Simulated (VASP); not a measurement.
The cell holds one Tl (hcp) (1 0 -1 0) slab, with vacuum along c, ions free to move until forces fall under 0.03 eV/Å, no reconstruction beyond this cell, dipole correction on.

```
Tl
1.0
    3.59299     0.00000     0.00000
    0.00000     5.62971     0.00000
    0.00000     0.00000    31.13468
Tl
10
Direct
  0.50000   0.50000   0.31602
  0.00000   0.00000   0.28625
  0.00000   0.50000   0.41711
  0.50000   0.00000   0.38397
  0.50000   0.50000   0.51625
  0.00000   0.00000   0.48375
  0.00000   0.50000   0.61603
  0.50000   0.00000   0.58289
  0.50000   0.50000   0.71375
  0.00000   0.00000   0.68398
```

Calculation: PBE GGA, VASP's PBE PAW potentials (set 64) (plane waves; VASP). Numerical set-up: 400 eV cut-off, 8×5×1 Γ-centred mesh, first-order Methfessel-Paxton smearing of 0.10 eV, potentials Tl_d.

Slab and bulk use different k-meshes, so the surface energy is good to a few per cent at best. Unless said otherwise, spin-orbit coupling is left out, though it shifts the bands of the heavy elements here.

| Quantity | Result |
|---|---|
| surface energy | 0.29 J/m² |
| work function | 3.59 eV |
| band gap (on the k-mesh) | none (metal, semimetal or under 0.01 eV) |

The cell is a thin slab with vacuum, built from Tl (hcp): (100) face.
